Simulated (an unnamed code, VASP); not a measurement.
# TiAg (Ag-Ti stack, (100) layers): VASP beside the unnamed code

One calculation is typed for both programs; each brings its own data sets. How far apart do they land? The cell is taken from a series of runs on this material, whose earlier steps may have relaxed, scaled, displaced or heated it; both programs get it as it stands.

Main program and level: unnamed code; plane waves, with VASP 6.6.1 beside it; PBEsol.

### Step 1. Set-up

The cell holds 2 atoms: 1 Ag and 1 Ti. Cell: a = 2.683 Å, b = 2.683 Å, c = 27.933 Å, α = 90.0°, β = 90.0°, γ = 90.0°. It derives from TiAg. Vacuum lies along c.

### Step 2. The unnamed code: zone-centre phonons, PBEsol

The unnamed code runs on its default PAW (the set named soft_2) files.

Second derivatives magnify differences that forces hide, and they need a tight electronic threshold.

input.yaml

```yaml
crystal:
  lattice:
    - [2.6827777231, 0.0, 0.0]
    - [0.0, 2.6827777231, 0.0]
    - [0.0, 0.0, 27.9332573082]
  atoms:
    - { symbol: Ag, position: [0.0, 0.0, 0.1959854728] }
    - { symbol: Ti, position: [0.5, 0.5, 0.2717949173] }
  periodic: [true, true, false]
kpoints:
  mp_grid: { grid: [20, 20, 1] }
hamiltonian:
  xc: pbesol
scf:
  occupations: { method: fermi_dirac, width: 0.1 }
output:
  eigenvalues: true
phonons:
  method: dfpt
  qpoints: [[0, 0, 0], [0.0, 0.25, 0.0], [0.0, 0.5, 0.0]]
```

The run is started by

```
dft run input.yaml --threads 4 --pin off --max-ram 8192MiB --backend cpu --events-out ev --progress --plain --runs-dir out
```

Numbers of over 12 decimals in the logs are rounded to 6 here.

Output:

```text
Engine: dft, aarch64-unknown-linux-gnu
Pseudopotentials: kind: paw
Pseudopotential: Ag, paw, valence charge 19, recommended cutoff 420 eV (normal), Ag.paw
Pseudopotential: Ti, paw, valence charge 12, recommended cutoff 420 eV (normal), Ti.paw
Functional definition: PBEsol
  exchange = pbesol_x
  correlation = pbesol_c
Crystal: 2 atoms, lattice volume = 201.044 Å³
Basis set: ecut = 420 eV, 3985 PW (Γ), exchange–correlation on 36×36×384 points (8 copies of the dense FFT grid, shifted against one another)
Bands: 20, of which v1, the nominal top of the filled ones, is band 16 counted from 1 (15 counted from 0)
Symmetry: 8 space group operations
k-points: 66 of 400
Non-local potential: Ag, projectors of the file, l = 0: 3, l = 1: 2, l = 2: 2, l = 3: 1
Non-local potential: Ti, projectors of the file, l = 0: 3, l = 1: 2, l = 2: 3, l = 3: 1
PAW form: soft (Blöchl's): semilocal exchange-correlation on the pseudo side does not see the compensation charge
PAW frozen core: Ag, regenerated for the run's functional, and the local potential with it (the file was generated under x = pbe(κ = 0.804, μ = 0.219515), c = pbe(β = 0.066725))
PAW frozen core: Ti, regenerated for the run's functional, and the local potential with it (the file was generated under x = pbe(κ = 0.804, μ = 0.219515), c = pbe(β = 0.066725))
PAW one-centre angular grid: Ag, 590 points (default); XC on 64 Gauss nodes
PAW one-centre angular grid: Ti, 590 points (default); XC on 64 Gauss nodes
Initial density: superposition of atomic densities (neutral atoms: chi_scale 0, normalization atom), corrected by the library's trained network
Initial wavefunctions: pseudopotential atomic-orbital guess
Functional: x = pbesol(κ = 0.804, μ = 0.123457), c = pbesol(β = 0.046)
SCF iter   1: F=—  HF=-9994.482783 eV  |F-HF|=—  |Δ(HF+E_count)|=         —  Δρ=5.65e-3  dr2=5.96e-1  ethr=1.77e-3  ⟨swp⟩=11.3  Hψ=9706  notcnv=0
preconditioner: auto → LDOS  [metal: Δε(μ)=0.038 eV  Ē_g=5.498 eV  σ=0.100 eV  W_gap=0.09  n_scr=16 (ndim 8)  ℏωp=10.1 eV  f_vac=0.766  D(μ)=2.70/eV (n_scr^D=12)  β→1.0]
SCF iter   2: F=—  HF=-9994.455161 eV  |F-HF|=—  |Δ(HF+E_count)|=   2.76e-2  Δρ=5.02e-3  dr2=5.01e-2  ethr=1.77e-3  ⟨swp⟩=3.4  Hψ=2565  notcnv=0
SCF iter   3: F=—  HF=-9994.447700 eV  |F-HF|=—  |Δ(HF+E_count)|=   7.46e-3  Δρ=1.91e-3  dr2=1.40e-2  ethr=1.62e-4  ⟨swp⟩=3.1  Hψ=2843  notcnv=0
SCF iter   4: F=—  HF=-9994.446376 eV  |F-HF|=—  |Δ(HF+E_count)|=   1.32e-3  Δρ=3.95e-4  dr2=2.21e-3  ethr=4.52e-5  ⟨swp⟩=2.4  Hψ=1921  notcnv=0
SCF iter   5: F=—  HF=-9994.446296 eV  |F-HF|=—  |Δ(HF+E_count)|=   7.93e-5  Δρ=1.31e-4  dr2=1.07e-4  ethr=7.14e-6  ⟨swp⟩=2.2  Hψ=2110  notcnv=0
SCF iter   6: F=—  HF=-9994.446323 eV  |F-HF|=—  |Δ(HF+E_count)|=   2.64e-5  Δρ=6.17e-5  dr2=2.10e-5  ethr=3.46e-7  ⟨swp⟩=3.6  Hψ=2802  notcnv=0
SCF iter   7: F=—  HF=-9994.446325 eV  |F-HF|=—  |Δ(HF+E_count)|=   2.17e-6  Δρ=3.04e-5  dr2=4.38e-6  ethr=6.79e-8  ⟨swp⟩=3.2  Hψ=2603  notcnv=0
SCF iter   8: F=—  HF=-9994.446327 eV  |F-HF|=—  |Δ(HF+E_count)|=   2.43e-6  Δρ=1.66e-5  dr2=8.68e-7  ethr=1.41e-8  ⟨swp⟩=2.9  Hψ=2328  notcnv=0
SCF iter   9: F=—  HF=-9994.446320 eV  |F-HF|=—  |Δ(HF+E_count)|=   7.80e-6  Δρ=5.14e-6  dr2=4.23e-8  ethr=2.80e-9  ⟨swp⟩=3.5  Hψ=2673  notcnv=0
SCF iter  10: F=—  HF=-9994.446320 eV  |F-HF|=—  |Δ(HF+E_count)|=   1.63e-7  Δρ=2.10e-6  dr2=7.19e-9  ethr=1.36e-10  ⟨swp⟩=3.7  Hψ=3037  notcnv=0
SCF iter  11: F=—  HF=-9994.446320 eV  |F-HF|=—  |Δ(HF+E_count)|=   9.48e-9  Δρ=8.07e-7  dr2=7.98e-10  ethr=2.32e-11  ⟨swp⟩=3.9  Hψ=3340  notcnv=0
SCF iter  12: F=—  HF=-9994.446320 eV  |F-HF|=—  |Δ(HF+E_count)|=   5.64e-9  Δρ=2.01e-7  dr2=5.02e-11  ethr=2.58e-12  ⟨swp⟩=3.4  Hψ=2779  notcnv=0
SCF iter  13: F=—  HF=-9994.446320 eV  |F-HF|=—  |Δ(HF+E_count)|=   1.44e-9  Δρ=7.32e-8  dr2=1.55e-11  ethr=1.00e-12  ⟨swp⟩=12.0  Hψ=9372  notcnv=0
SCF iter  14: F=-9994.446320 eV  HF=-9994.446320 eV  |F-HF|=1.91e-10  |Δ(HF+E_count)|=  4.11e-10  Δρ=2.24e-8  dr2=7.95e-13  ethr=1.00e-12  ⟨swp⟩=7.9  Hψ=6788  notcnv=0
SCF 1 converged in 14 iterations: F = -9994.446320 eV  dr2 = 7.95e-13
  greatest PAW one-centre occupation: 1.001 electrons in one spin orbital (limit 2), on the Ag atom at site 0 (counted from 0), in its partial waves of l = 0
NSCF: frozen V_eff on 66 k-points
WARN: eigensolver did not converge (k=60): 1 band(s) unlocked after 2 eigensolves, warm-restarted (20 sweeps on the last) at ethr=1.35e-12 eV (storage-precision floor; scheduled 1.00e-12 eV) (lowest unlocked band 19, counted from 0; max residual 5.49e-6 eV among the unlocked bands, 5.49e-6 eV over every band; other slots of this pass that fall short are told together in one closing line; warning suppressed until the next SCF loop or pass starts)
NSCF: frozen V_eff on 121 k-points
DFPT response loops at q = (0, 0, 0) (fractional): preconditioner auto → none (partly filled bands, converged f_vac=0.767); β = 0.50; Broyden in place of MSR1
NSCF: frozen V_eff on 440 k-points
DFPT response loops at q = (0, 0.25, 0) (fractional): mixed as the last ones told, above
NSCF: frozen V_eff on 242 k-points
DFPT response loops at q = (0, 0.5, 0) (fractional): mixed as the last ones told, above
SCF converged after 14 iterations
Free energy (F): -9994.446320 eV
Harris-Foulkes:  -9994.446320 eV  (|F-HF|=1.91e-10)
Internal energy: -9994.352130 eV  (E = F + TS)
E sigma→0 (E₀):  -9994.399225 eV
Entropy (-TS):   -0.094189 eV (-47.095 meV/atom)
Fermi energy:    -4.166652 eV
--- Per-component energies (eV) ---
  E_band       = -1017.811350
  E_kinetic    = 800.589175
  E_local      = -72117.839298  (includes V_loc(G=0)·N_el)
  E_nonlocal   = 92.951640
  E_hartree    = 35571.862202
  E_xc         = -279.523051
  E_vxc        = -354.714859  (∫ρ·V_xc dr)
  E_paw        = -4857.424098  (= ΣΔE_a)
  E_vpaw       = -582.522755  (= ΣTr[D̂ρ^β])
  E_aug_tail   = 0.000414  (compensation charges beyond the density's cutoff)
  E_ewald      = 30794.568763
  E_core_change = 0.462123  (= ΣΔE_core)
  E_smearing   = -0.094189  (= −TS)
  E_closure    = -0.000000  (closes the sum)
  Σ components = -9994.446320   (vs F -9994.446320, Δ=0.00e0)
--- Band table (eV; the first three rows and the last of 66) ---
  k-point 0: bands = [... 12 lower, -8.2274, -7.5138, -6.7245, -5.2639, -4.2556, -3.6948, -1.7074, -1.7074]
  k-point 1: bands = [... 12 lower, -8.2233, -7.5434, -6.6691, -5.2226, -4.2298, -3.6807, -1.7002, -1.6905]
  k-point 2: bands = [... 12 lower, -8.2116, -7.6282, -6.5146, -5.1047, -4.1672, -3.6363, -1.6795, -1.6202]
  k-point 65: bands = [... 12 lower, -6.6401, -5.8850, -4.0243, -4.0243, -2.0415, 0.4283, 0.5559, 0.5559]
--- Phonons (Γ-DFPT): 4 representative perturbations + reference (Σ response iterations 22) ---
  ASR residual: 1.146e-3 → 0.000e0 eV/Å²; symmetrization residual: 3.859e-5 eV/Å²
  ASR residual per site (eV/Å²): 4.71e-5 1.15e-3
  Γ frequencies (cm⁻¹): 0.00 0.00 0.00 112.77 112.77 185.14
  non-analytic LO–TO correction: not included (Born effective charges unavailable; polar crystals: no LO–TO splitting at Γ)
--- Phonons (arbitrary-q DFPT): 3 explicit q-points ---
  q = [0, 0, 0] (of the zone-centre solve; hermiticity 1.85e-5, symmetrization 9.20e-12): -0.00 -0.00 0.00 112.77 112.77 185.14
  q = [0, 0.25, 0] (6 solved perturbations on 220 of 400 k-point pairs; hermiticity 3.29e-6, symmetrization 3.78e-9): -39.78 46.57 87.19 113.07 152.16 190.60
  q = [0, 0.5, 0] (6 solved perturbations on 121 of 400 k-point pairs; hermiticity 2.79e-6, symmetrization 5.05e-9): -15.41 31.58 89.95 137.94 209.83 229.23
  sum rule: each row above includes the acoustic sum rule's correction from the zone centre's row sums; it moved no ω² by more than (2.55 cm⁻¹)²
```

It took 3.7 min on 4 threads of Arm Neoverse V2, shared host; peak memory 2 GiB.

In the SCF lines HF is the Harris–Foulkes energy and dr2 the Hartree energy of the density residual, in eV; the loop may stop once dr2 is under the threshold and the program's other checks hold. Hψ counts applications of the Hamiltonian.

(Part 1 of 2 ends here.)

[Lines on the potential files, build, host, timing and source positions are cut from VASP's logs without a mark.]

[Logs are printed without paths, hosts, clocks, repeated set-up lines and the standing remarks that a program may print on its own settings, such as how far it seeks lower states.]

[Hosts, paths, dates, database ids (printed as entryN), source tags and the programs' standing remarks are cut or masked in the printed files.]

[VASP runs that did not converge can be left out without a line of their own.]
